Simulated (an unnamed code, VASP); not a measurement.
## Cu (100): VASP beside the unnamed code

Wanted: the spread between two codes on one cell, functional and k mesh. The cell is taken from a series of runs on this material, whose earlier steps may have relaxed, scaled, displaced or heated it; both programs get it as it stands.

Calculated with the unnamed code; plane waves, with VASP 6.6.1 beside it; r2SCAN.

### 1. Starting point

The cell holds 7 atoms: 7 Cu. Its edges and angles: a = 2.553 Å, b = 2.553 Å, c = 28.830 Å, α = 90.0°, β = 90.0°, γ = 90.0°. Vacuum lies along c.

Structure file:

```cif
data_structure
_symmetry_space_group_name_H-M 'P 1'
_symmetry_Int_Tables_number 1
_cell_length_a 2.5527
_cell_length_b 2.5527
_cell_length_c 28.8300
_cell_angle_alpha 90.000
_cell_angle_beta 90.000
_cell_angle_gamma 90.000
_cell_volume 187.86
loop_
_atom_site_label
_atom_site_type_symbol
_atom_site_fract_x
_atom_site_fract_y
_atom_site_fract_z
_atom_site_occupancy
Cu1 Cu 0.00000 0.00000 0.31217 1
Cu2 Cu 0.50000 0.50000 0.37478 1
Cu3 Cu 0.00000 0.00000 0.43739 1
Cu4 Cu 0.50000 0.50000 0.50000 1
Cu5 Cu 0.00000 0.00000 0.56261 1
Cu6 Cu 0.50000 0.50000 0.62522 1
Cu7 Cu 0.00000 0.00000 0.68783 1
```

### 2. VASP: single point, r2SCAN

A single point takes one fixed geometry, so differences don't come from the geometry; what else differs is listed under the comparison.

Lines of VASP's logs that name or quote its potential files are left out.

Input file INCAR:

```
SYSTEM = Cu
PREC = Accurate
ENCUT = 580
EDIFF = 1E-06
NELM = 300
ISMEAR = -1
SIGMA = 0.1
LREAL = .FALSE.
ALGO = Normal
METAGGA = R2SCAN
LASPH = .TRUE.
NBANDS = 47
LORBIT = 11
LWAVE = .FALSE.
LCHARG = .FALSE.
ISIF = 2
LDIPOL = .TRUE.
IDIPOL = 3
DIPOL = 0.5 0.5 0.5
LVHAR = .TRUE.
GGA_COMPAT = .FALSE.
NELMDL = -8
LMIXTAU = .TRUE.
KPAR = 2
AMIX = 0.1
BMIX = 1E-04
```

Input file POSCAR:

```
Cu
1.0
    2.5526554801      0.0000000000      0.0000000000
    0.0000000000      2.5526554801      0.0000000000
    0.0000000000      0.0000000000     28.8300000000
Cu
7
Direct
    0.0000000000      0.0000000000      0.3121748179
    0.5000000000      0.5000000000      0.3747832119
    0.0000000000      0.0000000000      0.4373916060
    0.5000000000      0.5000000000      0.5000000000
    0.0000000000      0.0000000000      0.5626083940
    0.5000000000      0.5000000000      0.6252167881
    0.0000000000      0.0000000000      0.6878251821
```

Input file KPOINTS:

```
Automatic mesh
0
Gamma
16 16 1
0 0 0
```

PAW data sets: Cu (PBE family, release 64).

Started as:

```sh
mpirun -np 2 vasp_std
```

Numbers of over 12 decimals in the logs are rounded to 6 here.

The log of the run:

```text
[banner, memory and clock lines left out]
running    2 mpi-ranks, on    1 nodes
 distrk:  each k-point on    1 cores,    2 groups
 distr:  one band on    1 cores,    1 groups

 POSCAR found type information on POSCAR Cu
 POSCAR found :  1 types and       7 ions
|                                                                             |
|               ----> ADVICE to this user running VASP <----                  |
|                                                                             |
|     You enforced a specific xc type in the INCAR file but a different       |
|     [... a line on the potential file left out ...]
|     I HOPE YOU KNOW WHAT YOU ARE DOING!                                     |
|                                                                             |

 LDA part: xc-table for (None), standard interpolation
 POSCAR, INCAR and KPOINTS ok, starting setup
 FFT: planning ... GRIDC
 FFT: planning ... GRID_SOFT
 FFT: planning ... GRID
 WAVECAR not read
 entering main loop
       N       E                     dE             d eps       ncg     rms          rms(c)
DAV:   1     0.671745905359E+03    0.67175E+03   -0.36758E+04  4237   0.244E+03
DAV:   2    -0.431298511507E+01   -0.67606E+03   -0.65534E+03  4230   0.466E+02
DAV:   3    -0.889534941147E+02   -0.84641E+02   -0.79391E+02  4489   0.220E+02
DAV:   4    -0.921272102946E+02   -0.31737E+01   -0.31500E+01  4672   0.573E+01
DAV:   5    -0.922034778174E+02   -0.76268E-01   -0.76232E-01  4904   0.722E+00
DAV:   6    -0.922070333593E+02   -0.35555E-02   -0.35550E-02  5412   0.130E+00
DAV:   7    -0.922072420583E+02   -0.20870E-03   -0.20868E-03  5835   0.274E-01
DAV:   8    -0.922072482296E+02   -0.61713E-05   -0.61712E-05  5220   0.383E-02    0.200E+01
DAV:   9    -0.741852997904E+02    0.18022E+02   -0.13647E+01  4610   0.554E+01    0.898E+00
DAV:  10    -0.743522939810E+02   -0.16699E+00   -0.45887E+00  6043   0.580E+01    0.477E+00
DAV:  11    -0.742908108961E+02    0.61483E-01   -0.20471E+00  5662   0.367E+01    0.229E+00
DAV:  12    -0.743959314013E+02   -0.10512E+00   -0.74685E-01  6247   0.159E+01    0.123E+00
DAV:  13    -0.744047627026E+02   -0.88313E-02   -0.17890E-01  6343   0.532E+00    0.108E+00
DAV:  14    -0.743794335667E+02    0.25329E-01   -0.15501E-01  5642   0.666E+00    0.469E-01
[...]
DAV:  21    -0.743879667376E+02   -0.23986E-04   -0.66951E-05  6746   0.140E-01    0.417E-02
DAV:  22    -0.743879809697E+02   -0.14232E-04   -0.16941E-04  4643   0.280E-01    0.632E-03
DAV:  23    -0.743879901215E+02   -0.91518E-05   -0.32792E-05  4384   0.748E-02    0.571E-03
DAV:  24    -0.743879886649E+02    0.14567E-05   -0.41238E-06  4081   0.291E-02    0.261E-03
DAV:  25    -0.743879812395E+02    0.74253E-05   -0.77964E-06  4323   0.326E-02    0.350E-03
DAV:  26    -0.743879894338E+02   -0.81943E-05   -0.32801E-06  3224   0.358E-02    0.161E-03
DAV:  27    -0.743879912379E+02   -0.18041E-05   -0.10525E-06  2585   0.177E-02    0.744E-04
DAV:  28    -0.743879917096E+02   -0.47172E-06   -0.67333E-07  2437   0.102E-02
   1 F= -.74387992E+02 E0= -.74352428E+02  d E =-.711280E-01
```

Parts of OUTCAR (step 2):

```text
ion  position               nearest neighbor table
   1  0.000  0.000  0.312-   2 2.55   2 2.55   2 2.55   2 2.55
   2  0.500  0.500  0.375-   1 2.55   1 2.55   1 2.55   1 2.55   3 2.55   3 2.55   3 2.55   3 2.55

  LATTYP: Found a simple tetragonal cell.
 ALAT       =     2.5526554801
 C/A-ratio  =    11.2941210534

 Subroutine GETGRP returns: Found 16 space group operations
 (whereof 16 operations were pure point group operations)

The static configuration has the point symmetry D_4h.

 Found     45 irreducible k-points:

   k-points           NKPTS =     45   k-points in BZ     NKDIM =     45   number of bands    NBANDS=     47

   dimension x,y,z NGX =    20 NGY =   20 NGZ =  240
   dimension x,y,z NGXF=    40 NGYF=   40 NGZF=  480

   ENCUT  =  580.0 eV  42.63 Ry    6.53 a.u.   5.01  5.01 56.61*2*pi/ulx,y,z

   NELECT =      77.0000    total number of electrons

 k-points in reciprocal lattice and weights: Automatic mesh
   0.00000000  0.00000000  0.00000000       0.004
   0.06250000  0.00000000  0.00000000       0.016
   0.12500000  0.00000000  0.00000000       0.016
   0.18750000  0.00000000  0.00000000       0.016
   0.25000000  0.00000000  0.00000000       0.016
   0.31250000  0.00000000  0.00000000       0.016
   0.37500000  0.00000000  0.00000000       0.016
   0.43750000  0.00000000  0.00000000       0.016
   0.50000000  0.00000000  0.00000000       0.008
[...]
0.50000000  0.43750000  0.00000000       0.016
   0.50000000  0.50000000  0.00000000       0.004

 dipolmoment           0.000000      0.000000      0.000000 electrons x Angstroem

 average (electrostatic) potential at core
       1 -75.5574       2 -75.9661       3 -75.9620       4 -75.9712       5 -75.9620
       6 -75.9661       7 -75.5574

 E-fermi :   0.7647

 k-point     1 :       0.0000    0.0000    0.0000
  band No.  band energies     occupation
    ...
     37      -0.8281      2.00000
     38      -0.8272      2.00000
     39      -0.8202      2.00000
     40      -0.8202      2.00000
     41      -0.3634      1.99997
     42       1.1515      0.04097
     43       2.0765      0.00000
     44       5.2564      0.00000
     45       5.5104      0.00000
     46       6.0647      0.00000
    ...

 k-point     2 :       0.0625    0.0000    0.0000
  band No.  band energies     occupation
    ...
     37      -0.8924      2.00000
     38      -0.8729      2.00000
     39      -0.8391      2.00000
     40      -0.8031      2.00000
     41      -0.1211      1.99972
     42       1.3416      0.00623
     43       2.2962      0.00000
     44       5.3463      0.00000
     45       5.6045      0.00000
     46       6.1526      0.00000
    ...

 k-point     3 :       0.1250    0.0000    0.0000
  band No.  band energies     occupation
    ...
     37      -0.9261      2.00000
     38      -0.8360      2.00000
     39      -0.8110      2.00000
     40      -0.7996      2.00000
     41       0.3506      1.96869
     42       1.8241      0.00005
     43       2.8669      0.00000
     44       5.6155      0.00000
     45       5.8873      0.00000
     46       6.4151      0.00000
    ...

  Total       -3.5477524     -3.5477524     -2.2773875      0.0000000      0.0000000     -0.0000000
  in kB      -30.2576245    -30.2576245    -19.4230967      0.0000000      0.0000000     -0.0000000
  external PRESSURE =     -26.6461152 kB  Pullay stress =       0.0000000 kB

  energy-cutoff  :      580.00
  volume of cell :      187.86
      direct lattice vectors                 reciprocal lattice vectors
     2.552655480  0.000000000  0.000000000     0.391748909  0.000000000  0.000000000
     0.000000000  2.552655480  0.000000000     0.000000000  0.391748909  0.000000000
     0.000000000  0.000000000 28.830000000     0.000000000  0.000000000  0.034686091

 POSITION                                       TOTAL-FORCE (eV/Angst)
 -----------------------------------------------------------------------------------
      0.00000      0.00000      9.00000         0.000000      0.000000      0.347298
      1.27633      1.27633     10.80500        -0.000000     -0.000000     -0.245487
      0.00000      0.00000     12.61000        -0.000000     -0.000000      0.004466
      1.27633      1.27633     14.41500        -0.000000     -0.000000     -0.000000
      0.00000      0.00000     16.22000        -0.000000     -0.000000     -0.004466
      1.27633      1.27633     18.02500        -0.000000     -0.000000      0.245487
      0.00000      0.00000     19.83000        -0.000000      0.000000     -0.347298
 -----------------------------------------------------------------------------------
    total drift:                               -0.000000      0.000000      0.000000

  FREE ENERGIE OF THE ION-ELECTRON SYSTEM (eV)
  ---------------------------------------------------
  free  energy   TOTEN  =       -74.3879917096 eV

  energy  without entropy=      -74.3168637464  energy(sigma->0) =      -74.35242773

 vacuum level on the upper side and lower side of the slab         5.293         5.293

 total charge
# of ion       s       p       d       tot
------------------------------------------
    1        0.448   0.271   9.230   9.949
    2        0.454   0.396   9.196  10.046
    3        0.457   0.404   9.193  10.054
    4        0.460   0.402   9.192  10.054
    5        0.457   0.404   9.193  10.054
    6        0.454   0.396   9.196  10.046
    7        0.448   0.271   9.230   9.949
--------------------------------------------------
tot          3.179   2.544  64.429  70.152

[... 3 further parts left out ...]
```

[end of part 1 of 2]

[Lines on the potential files, build, host, timing and source positions are cut from VASP's logs without a mark.]

[Logs are printed without paths, hosts, clocks, repeated set-up lines and the standing remarks that a program may print on its own settings, such as how far it seeks lower states.]

[Hosts, paths, dates, database ids (printed as entryN), source tags and the programs' standing remarks are cut or masked in the printed files.]

[VASP runs that did not converge can be left out without a line of their own.]
